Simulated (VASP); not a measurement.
All values below come from PBEsol GGA, VASP's PBE PAW potentials (set 64) (plane waves; VASP). Each cell was relaxed at this level, without spin-orbit coupling.

Task: Which of these comes out without a gap?
(A) C, P6_3/mmc (194)
(B) KBr, Fm-3m (225)
(C) CaS, Fm-3m (225)
(D) BeSe, F-43m (216)

Result: A, C, P6_3/mmc (194). The others have gaps of 2.46 eV (BeSe, F-43m (216)), 2.16 eV (CaS, Fm-3m (225)), 4.33 eV (KBr, Fm-3m (225)).
